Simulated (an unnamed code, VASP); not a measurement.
# AlAs: VASP beside the unnamed code, part 2 of 2

Wanted: the spread between two codes on one cell, functional and k mesh. The cell is generated by rule, not measured, and may not be a known phase. The cell is taken from a series of runs on this material, whose earlier steps may have relaxed, scaled, displaced or heated it; both programs get it as it stands.

VASP 6.6.1 and the unnamed code.

So far: Set-up; VASP: relaxation of cell and atoms, PBE, pair 1; the unnamed code: relaxation of cell and atoms, PBE, pair 1; Comparison.

## 5. VASP: relaxation of cell and atoms, PBE, pair 2

Level of this step: PBE; plane waves and PAW (Al, As); invented cell (VASP).

The relaxed volume is the usual yardstick between codes: in a stiff, nearly cubic crystal its relative difference is about their pressure difference at one cell divided by the bulk modulus.

Contents of INCAR:

```
SYSTEM = AlAs
PREC = Accurate
ENCUT = 500
EDIFF = 1E-07
NELM = 120
ISMEAR = 0
SIGMA = 0.1
LREAL = .FALSE.
ALGO = Normal
GGA = PE
NBANDS = 10
LORBIT = 11
LWAVE = .FALSE.
LCHARG = .FALSE.
ISIF = 3
IBRION = 2
NSW = 80
EDIFFG = -0.005
LASPH = .TRUE.
GGA_COMPAT = .FALSE.
NELMIN = 4
KPAR = 2
```

Contents of POSCAR:

```
AlAs
1.0
    3.2811940000      0.0000000000      0.0000000000
    0.0000000000      3.2811940000      0.0000000000
    0.0000000000      0.0000000000      3.2811940000
Al As
1 1
Direct
    0.0000000000      0.0000000000      0.0000000000
    0.5000000000      0.5000000000      0.5000000000
```

Contents of KPOINTS:

```
Automatic mesh
0
Gamma
12 12 12
0 0 0
```

The projector-augmented-wave data sets are Al and As (PBE family, release 64).

Run with:

```console
mpirun -np 2 vasp_std
```

Numbers of over 12 decimals in the logs are rounded to 6 here.

The program printed:

```text
[... set-up lines as in an earlier step ...]
 entering main loop
       N       E                     dE             d eps       ncg     rms          rms(c)
DAV:   1     0.108834703844E+02    0.10883E+02   -0.30489E+03  1704   0.598E+02
DAV:   2    -0.756496118021E+01   -0.18448E+02   -0.17863E+02  2128   0.856E+01
DAV:   3    -0.819186206429E+01   -0.62690E+00   -0.62248E+00  2126   0.156E+01
DAV:   4    -0.819520514386E+01   -0.33431E-02   -0.33424E-02  2026   0.126E+00
[...]
DAV:   9    -0.813980265329E+01   -0.19875E-05   -0.80027E-05  1906   0.594E-02    0.314E-02
DAV:  10    -0.813980227574E+01    0.37755E-06   -0.14727E-06  2014   0.844E-03    0.437E-03
DAV:  11    -0.813980230564E+01   -0.29903E-07   -0.29067E-07  1732   0.238E-03
   1 F= -.81398023E+01 E0= -.81368186E+01  d E =-.813980E+01
[...]
N       E                     dE             d eps       ncg     rms          rms(c)
DAV:   1    -0.814136434301E+01   -0.15621E-02   -0.26269E-02  1804   0.798E-01    0.154E-01
[...]
DAV:   4    -0.814033360607E+01    0.23265E-04   -0.30126E-05  1782   0.293E-02    0.110E-02
DAV:   5    -0.814033217755E+01    0.14285E-05   -0.29555E-06  1926   0.939E-03    0.654E-03
DAV:   6    -0.814033237508E+01   -0.19752E-06   -0.16937E-07  1374   0.269E-03    0.491E-04
DAV:   7    -0.814033239805E+01   -0.22967E-07   -0.21256E-08   930   0.813E-04
   2 F= -.81403324E+01 E0= -.81372513E+01  d E =-.530092E-03
 trial-energy change:   -0.000530  1 .order   -0.000550   -0.001396    0.000295
 step:   0.8146(harm=  0.8254)  dis= 0.00000  next Energy=    -8.140360 (dE=-0.558E-03)
[...]
N       E                     dE             d eps       ncg     rms          rms(c)
DAV:   1    -0.814039394514E+01   -0.61570E-04   -0.90784E-04  1806   0.149E-01    0.285E-02
DAV:   2    -0.814036559250E+01    0.28353E-04   -0.56964E-05  1810   0.402E-02    0.138E-02
DAV:   3    -0.814036073344E+01    0.48591E-05   -0.15701E-05  1824   0.191E-02    0.407E-03
DAV:   4    -0.814036020692E+01    0.52651E-06   -0.10652E-06  1780   0.548E-03    0.208E-03
DAV:   5    -0.814036021390E+01   -0.69833E-08   -0.10794E-07   954   0.180E-03
   3 F= -.81403602E+01 E0= -.81372969E+01  d E =-.557908E-03
[...]
reached required accuracy - stopping structural energy minimisation
```

From OUTCAR (step 5):

```text
  Total        0.0014956      0.0014956      0.0014956      0.0000000     -0.0000000     -0.0000000
  in kB        0.0672789      0.0672789      0.0672789      0.0000000     -0.0000000     -0.0000000
  external PRESSURE =       0.0672789 kB  Pullay stress =       0.0000000 kB

 POSITION                                       TOTAL-FORCE (eV/Angst)
 -----------------------------------------------------------------------------------
      0.00000      0.00000      0.00000        -0.000000      0.000000      0.000000
      1.64507      1.64507      1.64507         0.000000     -0.000000      0.000000
 -----------------------------------------------------------------------------------
    total drift:                                0.000000     -0.000000     -0.000000

  FREE ENERGIE OF THE ION-ELECTRON SYSTEM (eV)
  ---------------------------------------------------
  free  energy   TOTEN  =        -8.1403602139 eV

  energy  without entropy=       -8.1342335904  energy(sigma->0) =       -8.13729690

[... 2 parts as in an earlier step ...]

[... 2 further parts left out ...]
[key lines of the parts left out:]
E-fermi :   7.2105
```

## 6. The unnamed code: relaxation of cell and atoms, PBE, pair 2

The same cell, functional, mesh and smearing now go to the unnamed code, which takes its cutoff from its data sets.

The cell is taken from a series of runs on this material, whose earlier steps may have relaxed, scaled, displaced or heated it; both programs get it as it stands.

Contents of input.yaml:

```yaml
crystal:
  lattice:
    - [3.2811939886, 0.0, 0.0]
    - [0.0, 3.2811939886, 0.0]
    - [0.0, 0.0, 3.2811939886]
  atoms:
    - { symbol: Al, position: [0.0, 0.0, 0.0] }
    - { symbol: As, position: [0.5, 0.5, 0.5] }
kpoints:
  mp_grid: { grid: [12, 12, 12] }
hamiltonian:
  xc: pbe
  pseudopotentials: { kind: paw, paw: { folder: soft_1 } }
scf:
  occupations: { method: gaussian, width: 0.1 }
output:
  forces: true
  stress: true
  eigenvalues: true
relax:
  adjacent_minimum: "off"
  f_tol: 0.005
  max_steps: 80
  cell: { stress_tol: 0.05 }
```

Run with:

```console
dft run input.yaml --threads 4 --pin off --max-ram 10240MiB --backend cpu --events-out ev --progress --plain --runs-dir out
```

The program printed:

```text
[...]
Crystal: 2 atoms, lattice volume = 35.326 Å³
Basis set: ecut = 420 eV, 739 PW (Γ), exchange–correlation on 48×48×48 points (8 copies of the dense FFT grid, shifted against one another)
Bands: 13, of which v1, the nominal top of the filled ones, is band 9 counted from 1 (8 counted from 0)
Symmetry: 48 space group operations
[...]
k-points: 84 of 1728
[...]
k-point 83: bands = [... 5 lower, 1.2468, 6.6056, 6.6056, 6.6056, 9.3300, 9.3300, 9.3300, 9.9330, ... 4 higher]
--- Relaxed structure (3 steps of the walk, 3 accepted, 1 SCFs on fresh bases) ---
[...]
cell:  # Å, volume = 35.5679 Å³
    - [3.288662, 0, 0]
    - [0, 3.288662, 0]
    - [0, 0, 3.288662]
  atoms:
    - { symbol: Al, position: [0, 0, 0] }
    - { symbol: As, position: [0.500000, 0.500000, 0.500000] }
[key lines of the parts left out:]
SCF converged after 4 iterations
Free energy (F): -5393.369417 eV
Fermi energy:    10.071044 eV
P = ⅓ Tr σ = -0.0021 GPa (-0.021 kbar)
```

It took 2.4 s on 4 threads of Intel Xeon Platinum 8488C (Sapphire Rapids), shared host; peak memory 0.43 GiB.

## 7. Side by side

What differs besides the data sets and the points named for the pairs above, as far as they apply: the data sets hold 18 valence electrons in the unnamed code (on its PAW soft_1 files) and 8 in VASP. Total energies have different zeros and are not compared.

Compared:

```csv
quantity,unnamed code,VASP,difference
volume (Å³),35.57,35.62,-0.14 %
"edge a after relaxation, in the typed setting (Å)",3.289,3.290,-0.04 %
```

## 8. Outcome

```
difference in volume (relaxation of cell and atoms, PBE, pair 1) : -0.19 %
difference in volume (relaxation of cell and atoms, PBE, pair 2) : -0.14 %
```

What this shows: The difference in volume is -0.19 % (relaxation of cell and atoms, PBE, pair 1), within the 1.2 % picked in this series as the mark of a large difference, as far as the stopping tolerances let one tell. The data sets hold unlike numbers of valence electrons (18 in the unnamed code and 8 in VASP), so part of the differences may come from the potentials. 1 further pair of this series is not shown here. Such differences can come from data sets, numerical settings and the points named under the comparisons, not from the functional's error against experiment.

[Lines on the potential files, build, host, timing and source positions are cut from VASP's logs without a mark.]

[Logs are printed without paths, hosts, clocks, repeated set-up lines and the standing remarks that a program may print on its own settings, such as how far it seeks lower states.]

[Hosts, paths, dates, database ids (printed as entryN), source tags and the programs' standing remarks are cut or masked in the printed files.]

[VASP runs that did not converge can be left out without a line of their own.]
